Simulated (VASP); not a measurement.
These are PBE GGA, VASP's PBE PAW potentials (set 64) (plane waves; VASP) values and carry that method's errors.

A VASP calculation is set up with these files.

KPOINTS:
```
Automatic mesh
0
Gamma
6 6 6
0 0 0
```

**POSCAR**
```
CaF2
1
    0.0000000000     2.6790530000     2.7246080000
    2.7372100000     0.0000000000     2.7246080000
    2.7372100000     2.6790530000     0.0000000000
Ca F
1 2
Direct
  0.0000000000   0.0000000000   0.0000000000
  0.2500000000   0.2500000000   0.2500000000
  0.7369940000   0.7630060000   0.7630060000
```

**INCAR**
```
SYSTEM = CaF2
PREC = Accurate; ENCUT = 520; LREAL = .FALSE.
LASPH = .TRUE.
EDIFF = 1E-6; NELM = 100; ALGO = Normal
ISMEAR = 0; SIGMA = 0.05
GGA = PE
ISIF = 2
LWAVE = .FALSE.; LCHARG = .FALSE.
```

POTCAR, in this order: Ca_sv F (PBE.64 set). Program: vasp_std.

What VASP printed:

File OSZICAR:
```
       N       E                     dE             d eps       ncg     rms          rms(c)
DAV:   1     0.221797017505E+03    0.22180E+03   -0.13998E+04  2176   0.153E+03
DAV:   2    -0.939634108573E+01   -0.23119E+03   -0.22656E+03  2784   0.393E+02
DAV:   3    -0.182747409592E+02   -0.88784E+01   -0.88725E+01  2464   0.879E+01
DAV:   4    -0.185989554548E+02   -0.32421E+00   -0.32415E+00  3776   0.127E+01
DAV:   5    -0.186013224022E+02   -0.23669E-02   -0.23669E-02  2376   0.113E+00    0.801E+00
DAV:   6    -0.172677589436E+02    0.13336E+01   -0.71621E+00  2280   0.192E+01    0.307E+00
DAV:   7    -0.172717948358E+02   -0.40359E-02   -0.18775E-01  2872   0.390E+00    0.165E+00
DAV:   8    -0.172896812975E+02   -0.17886E-01   -0.33895E-02  2800   0.228E+00    0.196E-01
DAV:   9    -0.172938117651E+02   -0.41305E-02   -0.76008E-03  2808   0.707E-01    0.131E-01
DAV:  10    -0.172946937338E+02   -0.88197E-03   -0.12963E-03  2800   0.268E-01    0.403E-02
DAV:  11    -0.172947060789E+02   -0.12345E-04   -0.12236E-04  2800   0.109E-01    0.153E-02
DAV:  12    -0.172947127617E+02   -0.66828E-05   -0.21482E-05  2752   0.455E-02    0.270E-03
DAV:  13    -0.172947131944E+02   -0.43271E-06   -0.25334E-06  2704   0.138E-02
   1 F= -.17294713E+02 E0= -.17294713E+02  d E =-.212537E-15
```

OUTCAR:
```
------------------------ aborting loop because EDIFF is reached ----------------------------------------
  FORCE on cell =-STRESS in cart. coord.  units (eV):
  Direction    XX          YY          ZZ          XY          YZ          ZX
  --------------------------------------------------------------------------------------
  Total        0.8683304      1.4784882      0.9801756      0.0000000      0.2271513      0.0000000
  in kB       34.8154595     59.2795629     39.2998600      0.0000000      9.1075680      0.0000000
  external PRESSURE =      44.4649608 kB  Pullay stress =       0.0000000 kB
  volume of cell :       39.96
      direct lattice vectors                 reciprocal lattice vectors
     0.000000000  2.679053000  2.724608000    -0.182667753  0.186633113  0.183512637
     2.737210000  0.000000000  2.724608000     0.182667753 -0.186633113  0.183512637
     2.737210000  2.679053000  0.000000000     0.182667753  0.186633113 -0.183512637
 POSITION                                       TOTAL-FORCE (eV/Angst)
 -----------------------------------------------------------------------------------
      0.00000      0.00000      0.00000         0.181732     -0.000000      0.000000
      1.36861      1.33953      1.36230         0.170684     -0.000000     -0.000000
      4.17702      4.01858      4.08691        -0.352416      0.000000      0.000000
 -----------------------------------------------------------------------------------
    total drift:                               -0.000547     -0.000035     -0.000014
  FREE ENERGIE OF THE ION-ELECTRON SYSTEM (eV)
  ---------------------------------------------------
  free  energy   TOTEN  =       -17.2947131944 eV

  energy  without entropy=      -17.2947131944  energy(sigma->0) =      -17.29471319
```
(Selected blocks of OUTCAR.)

The compound is CaF2 in the fluorite structure. The cell was not relaxed at this level, atoms are displaced from their ideal sites.
